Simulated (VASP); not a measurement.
Method: PBE GGA, VASP's PBE PAW potentials (set 64) (plane waves; VASP).

VASP ran on this input.

INCAR:
```
NELMIN = 4
LASPH = .TRUE.
LDIPOL = .TRUE.
SIGMA = 0.05   # width (eV)
IBRION = 2
DIPOL = 0.5 0.5 0.5
ALGO = Normal   # blocked Davidson
ISIF = 2   # forces and stress, cell fixed
ENCUT = 400   # plane-wave cut-off (eV)
LMAXMIX = 4   # l cut-off of mixed one-centre charges
PREC = Normal
EDIFF = 1E-5
LCHARG = .FALSE.
LWAVE = .TRUE.
NSW = 50
LREAL = .FALSE.   # projection in real space or not
NELM = 100
ISMEAR = 0   # Gaussian
GGA = PE
EDIFFG = -0.03   # ionic stop
IDIPOL = 3
SYSTEM = BaS(100) slab
```

File KPOINTS:
```
Automatic mesh
0
Gamma
5 5 1
0 0 0
```

### POSCAR
```
BaS(100) slab
1
    4.5650117820     0.0000000000     0.0000000000
    0.0000000000     4.5650117820    -0.0000000000
   -0.0000000000    -0.0000000000    28.0665037418
Ba S
4 4
Direct
  0.0000000000   0.5000000000   0.3274840000
  0.5000000000   0.0000000000   0.4424950000
  0.0000000000   0.5000000000   0.5575050000
  0.5000000000   0.0000000000   0.6725160000
  0.0000000000   0.5000000000   0.4424950000
  0.5000000000   0.0000000000   0.3274840000
  0.0000000000   0.5000000000   0.6725160000
  0.5000000000   0.0000000000   0.5575050000
```

POTCAR, in this order: Ba_sv S (PBE.64 set). Program: vasp_std.

Output of the run:

OUTCAR:
```
 ion  position               nearest neighbor table
   1  0.000  0.500  0.327-   6 3.23   6 3.23   6 3.23   6 3.23   5 3.23   2 4.57   2 4.57   2 4.57
                             2 4.57
   2  0.500  0.000  0.442-   8 3.23   5 3.23   5 3.23   5 3.23   5 3.23   6 3.23   3 4.56   3 4.56
                             3 4.56   3 4.56   1 4.57   1 4.57   1 4.57   1 4.57
   3  0.000  0.500  0.558-   5 3.23   8 3.23   8 3.23   8 3.23   8 3.23   7 3.23   2 4.56   2 4.56
                             2 4.56   2 4.56   4 4.57   4 4.57   4 4.57   4 4.57
   4  0.500  0.000  0.673-   7 3.23   7 3.23   7 3.23   7 3.23   8 3.23   3 4.57   3 4.57   3 4.57
                             3 4.57
   5  0.000  0.500  0.442-   3 3.23   2 3.23   2 3.23   2 3.23   2 3.23   1 3.23
   6  0.500  0.000  0.327-   1 3.23   1 3.23   1 3.23   1 3.23   2 3.23
   7  0.000  0.500  0.673-   4 3.23   4 3.23   4 3.23   4 3.23   3 3.23
   8  0.500  0.000  0.558-   2 3.23   3 3.23   3 3.23   3 3.23   3 3.23   4 3.23
  LATTYP: Found a simple tetragonal cell.
 ALAT       =     4.5650117820
 C/A-ratio  =     6.1481777227
 Subroutine PRICEL returns:
 Original cell was already a primitive cell.
 Subroutine GETGRP returns: Found 16 space group operations
The static configuration has the point symmetry D_2d.
 The point group associated with its full space group is D_4h.
The dynamic configuration has the point symmetry D_2d.
 Subroutine INISYM returns: Found 16 space group operations
 Subroutine IBZKPT returns following result:
 Found      6 irreducible k-points:
...
```

File OSZICAR:
```
       N       E                     dE             d eps       ncg     rms          rms(c)
DAV:   1     0.566592540877E+03    0.56659E+03   -0.21354E+04   480   0.106E+03
DAV:   2     0.323592864913E+02   -0.53423E+03   -0.51938E+03   712   0.257E+02
DAV:   3    -0.404671260787E+02   -0.72826E+02   -0.72458E+02   616   0.998E+01
DAV:   4    -0.429847150568E+02   -0.25176E+01   -0.25127E+01   584   0.210E+01
DAV:   5    -0.431355749884E+02   -0.15086E+00   -0.15084E+00   706   0.383E+00    0.943E+00
DAV:   6    -0.402909059212E+02    0.28447E+01   -0.77375E+00   528   0.893E+00    0.634E+00
DAV:   7    -0.400662197280E+02    0.22469E+00   -0.23254E+00   608   0.465E+00    0.458E+00
DAV:   8    -0.400105442025E+02    0.55676E-01   -0.11522E-01   616   0.140E+00    0.272E+00
DAV:   9    -0.399598716056E+02    0.50673E-01   -0.88541E-02   552   0.127E+00    0.433E-01
DAV:  10    -0.399552246513E+02    0.46470E-02   -0.12622E-02   650   0.340E-01    0.276E-01
DAV:  11    -0.399436456092E+02    0.11579E-01   -0.18831E-02   528   0.479E-01    0.160E-01
DAV:  12    -0.399420819561E+02    0.15637E-02   -0.42387E-03   580   0.188E-01    0.155E-01
DAV:  13    -0.399437202307E+02   -0.16383E-02   -0.92657E-04   558   0.105E-01    0.733E-02
DAV:  14    -0.399463983952E+02   -0.26782E-02   -0.13668E-03   474   0.129E-01    0.884E-02
DAV:  15    -0.399473448933E+02   -0.94650E-03   -0.26276E-04   608   0.483E-02    0.545E-02
DAV:  16    -0.399479621982E+02   -0.61730E-03   -0.38003E-05   398   0.207E-02    0.206E-02
DAV:  17    -0.399484664630E+02   -0.50426E-03   -0.92374E-05   416   0.206E-02    0.209E-02
DAV:  18    -0.399484923999E+02   -0.25937E-04   -0.13375E-05   400   0.927E-03    0.173E-02
DAV:  19    -0.399487527715E+02   -0.26037E-03   -0.41940E-05   386   0.114E-02    0.351E-03
DAV:  20    -0.399488155088E+02   -0.62737E-04   -0.74495E-06   388   0.469E-03    0.357E-03
DAV:  21    -0.399488872345E+02   -0.71726E-04   -0.56798E-06   364   0.438E-03    0.216E-03
DAV:  22    -0.399489341215E+02   -0.46887E-04   -0.61731E-06   358   0.367E-03    0.475E-03
DAV:  23    -0.399489377277E+02   -0.36062E-05   -0.46284E-07   330   0.175E-03
   1 F= -.39948938E+02 E0= -.39948938E+02  d E =-.399489E+02
       N       E                     dE             d eps       ncg     rms          rms(c)
DAV:   1    -0.399538822564E+02   -0.49481E-02   -0.49865E-01   468   0.268E+00    0.341E-01
DAV:   2    -0.399550761812E+02   -0.11939E-02   -0.16868E-02   512   0.587E-01    0.130E-01
DAV:   3    -0.399550039065E+02    0.72275E-04   -0.74124E-04   666   0.101E-01    0.823E-02
DAV:   4    -0.399549581442E+02    0.45762E-04   -0.22956E-04   514   0.607E-02    0.412E-02
DAV:   5    -0.399549612077E+02   -0.30635E-05   -0.40798E-05   436   0.249E-02
   2 F= -.39954961E+02 E0= -.39954961E+02  d E =-.602348E-02
       N       E                     dE             d eps       ncg     rms          rms(c)
DAV:   1    -0.399541948870E+02    0.76326E-03   -0.44927E+00   456   0.804E+00    0.106E+00
DAV:   2    -0.399652268844E+02   -0.11032E-01   -0.15388E-01   518   0.177E+00    0.400E-01
DAV:   3    -0.399646508320E+02    0.57605E-03   -0.67409E-03   674   0.308E-01    0.259E-01
DAV:   4    -0.399643091700E+02    0.34166E-03   -0.18313E-03   510   0.172E-01    0.130E-01
DAV:   5    -0.399643606123E+02   -0.51442E-04   -0.38746E-04   588   0.772E-02    0.254E-02
DAV:   6    -0.399643830762E+02   -0.22464E-04   -0.45567E-05   482   0.276E-02    0.119E-02
DAV:   7    -0.399644038737E+02   -0.20798E-04   -0.88712E-06   344   0.152E-02    0.566E-03
DAV:   8    -0.399644238837E+02   -0.20010E-04   -0.77835E-06   346   0.960E-03    0.283E-03
DAV:   9    -0.399644374281E+02   -0.13544E-04   -0.24463E-06   332   0.561E-03    0.141E-03
DAV:  10    -0.399644490289E+02   -0.11601E-04   -0.25234E-06   338   0.350E-03    0.829E-04
DAV:  11    -0.399644609842E+02   -0.11955E-04   -0.22348E-06   322   0.322E-03    0.473E-04
DAV:  12    -0.399644657290E+02   -0.47448E-05   -0.16699E-06   332   0.227E-03
   3 F= -.39964466E+02 E0= -.39964466E+02  d E =-.155280E-01
       N       E                     dE             d eps       ncg     rms          rms(c)
DAV:   1    -0.399643157349E+02    0.14525E-03   -0.19993E-01   456   0.170E+00    0.217E-01
DAV:   2    -0.399647929043E+02   -0.47717E-03   -0.68106E-03   510   0.372E-01    0.828E-02
DAV:   3    -0.399647641510E+02    0.28753E-04   -0.30127E-04   680   0.648E-02    0.524E-02
DAV:   4    -0.399647460851E+02    0.18066E-04   -0.96083E-05   426   0.397E-02    0.258E-02
DAV:   5    -0.399647472795E+02   -0.11944E-05   -0.14876E-05   368   0.165E-02
   4 F= -.39964747E+02 E0= -.39964747E+02  d E =-.158096E-01
       N       E                     dE             d eps       ncg     rms          rms(c)
DAV:   1    -0.399653728125E+02   -0.62673E-03   -0.14011E-01   456   0.114E+00    0.216E-01
DAV:   2    -0.399658576561E+02   -0.48484E-03   -0.61693E-03   510   0.285E-01    0.896E-02
DAV:   3    -0.399658155716E+02    0.42085E-04   -0.18001E-04   608   0.503E-02    0.629E-02
DAV:   4    -0.399657830692E+02    0.32502E-04   -0.12919E-04   432   0.464E-02    0.350E-02
DAV:   5    -0.399657859258E+02   -0.28567E-05   -0.29756E-05   448   0.193E-02
   5 F= -.39965786E+02 E0= -.39965786E+02  d E =-.103865E-02
       N       E                     dE             d eps       ncg     rms          rms(c)
DAV:   1    -0.399648628604E+02    0.92021E-03   -0.56792E-01   456   0.230E+00    0.438E-01
DAV:   2    -0.399668000464E+02   -0.19372E-02   -0.25047E-02   516   0.579E-01    0.187E-01
DAV:   3    -0.399666180916E+02    0.18195E-03   -0.74053E-04   640   0.102E-01    0.133E-01
DAV:   4    -0.399664757694E+02    0.14232E-03   -0.43223E-04   496   0.849E-02    0.769E-02
DAV:   5    -0.399664764039E+02   -0.63451E-06   -0.12770E-04   520   0.404E-02    0.170E-02
DAV:   6    -0.399664743541E+02    0.20498E-05   -0.14413E-05   380   0.130E-02
   6 F= -.39966474E+02 E0= -.39966474E+02  d E =-.172707E-02
       N       E                     dE             d eps       ncg     rms          rms(c)
DAV:   1    -0.399664905758E+02   -0.14172E-04   -0.24733E-01   456   0.186E+00    0.223E-01
DAV:   2    -0.399672291671E+02   -0.73859E-03   -0.88414E-03   468   0.404E-01    0.101E-01
DAV:   3    -0.399672231088E+02    0.60583E-05   -0.32389E-04   680   0.664E-02    0.634E-02
DAV:   4    -0.399672060587E+02    0.17050E-04   -0.70565E-05   432   0.329E-02    0.412E-02
DAV:   5    -0.399672090490E+02   -0.29903E-05   -0.29254E-05   432   0.199E-02
   7 F= -.39967209E+02 E0= -.39967209E+02  d E =-.734695E-03
       N       E                     dE             d eps       ncg     rms          rms(c)
DAV:   1    -0.399655739251E+02    0.16321E-02   -0.77332E-01   456   0.329E+00    0.401E-01
DAV:   2    -0.399679044688E+02   -0.23305E-02   -0.27922E-02   504   0.716E-01    0.179E-01
DAV:   3    -0.399678887121E+02    0.15757E-04   -0.10208E-03   656   0.118E-01    0.112E-01
DAV:   4    -0.399678383997E+02    0.50312E-04   -0.22682E-04   502   0.592E-02    0.720E-02
DAV:   5    -0.399678486233E+02   -0.10224E-04   -0.89151E-05   456   0.332E-02    0.284E-02
DAV:   6    -0.399678484159E+02    0.20731E-06   -0.68322E-06   342   0.117E-02
   8 F= -.39967848E+02 E0= -.39967848E+02  d E =-.137406E-02
```

OUTCAR:
```
------------------------ aborting loop because EDIFF is reached ----------------------------------------
  FORCE on cell =-STRESS in cart. coord.  units (eV):
  Direction    XX          YY          ZZ          XY          YZ          ZX
  --------------------------------------------------------------------------------------
  Total       -1.8918972     -1.8918972     -0.1941029      0.0000000      0.0000000      0.0000000
  in kB       -5.1824605     -5.1824605     -0.5317047      0.0000000      0.0000000      0.0000000
  external PRESSURE =      -3.6322086 kB  Pullay stress =       0.0000000 kB
  volume of cell :      584.89
      direct lattice vectors                 reciprocal lattice vectors
     4.565011782  0.000000000  0.000000000     0.219057485  0.000000000  0.000000000
     0.000000000  4.565011782  0.000000000     0.000000000  0.219057485  0.000000000
     0.000000000  0.000000000 28.066503742     0.000000000  0.000000000  0.035629661
 POSITION                                       TOTAL-FORCE (eV/Angst)
 -----------------------------------------------------------------------------------
      0.00000      2.28251      9.24491         0.000000     -0.000000      0.021168
      2.28251      0.00000     12.40537         0.000000      0.000000      0.015901
      0.00000      2.28251     15.66113         0.000000      0.000000     -0.015901
      2.28251      4.56501     18.82160         0.000000     -0.000000     -0.021168
      0.00000      2.28251     12.38666        -0.000000     -0.000000      0.019966
      2.28251      0.00000      9.24311        -0.000000     -0.000000     -0.018959
      0.00000      2.28251     18.82339         0.000000     -0.000000      0.018959
      2.28251      0.00000     15.67984         0.000000      0.000000     -0.019966
 -----------------------------------------------------------------------------------
    total drift:                                0.000000     -0.000000      0.000000
  FREE ENERGIE OF THE ION-ELECTRON SYSTEM (eV)
  ---------------------------------------------------
  free  energy   TOTEN  =       -39.9678484159 eV

  energy  without entropy=      -39.9678484159  energy(sigma->0) =      -39.96784842

 reached required accuracy - stopping structural energy minimisation
```
(Selected blocks of OUTCAR.)

CONTCAR:
```
BaS(100) slab
   1.00000000000000
     4.5650117820000000    0.0000000000000000    0.0000000000000000
     0.0000000000000000    4.5650117820000000    0.0000000000000000
     0.0000000000000000    0.0000000000000000   28.0665037417999983
  Ba              S
     4     4
Direct
     0.0000000000000000    0.5000000000000000    0.3293928877804148
     0.5000000000000000    0.0000000000000000    0.4419992533064986
     0.0000000000000000    0.5000000000000000    0.5580007466935014
     0.5000000000000000    1.0000000000000000    0.6706071122195851
     0.0000000000000000    0.5000000000000000    0.4413325188763796
     0.5000000000000000    0.0000000000000000    0.3293289663677260
     0.0000000000000000    0.5000000000000000    0.6706710336322739
     0.5000000000000000    0.0000000000000000    0.5586674811236203
```

The cell is a thin slab with vacuum, built from BaS (rock salt): (100) face.
